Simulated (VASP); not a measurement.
All values below come from LDA (Ceperley-Alder, Perdew-Zunger), VASP's LDA PAW potentials (set 64) (plane waves; VASP). Each cell was relaxed at this level.

Task: Which of these has an unstable (imaginary) mode at Γ?
(A) BaF2, Fm-3m (225)
(B) BAs, F-43m (216)
(C) Ag3SI, Pm-3m (221)
(D) CdCl2, P-4m2 (115)

Result: C, Ag3SI, Pm-3m (221). Its optical Γ-point modes are 83i (×3), 57i (×3), 29 (×3), 327 (×3) cm⁻¹.
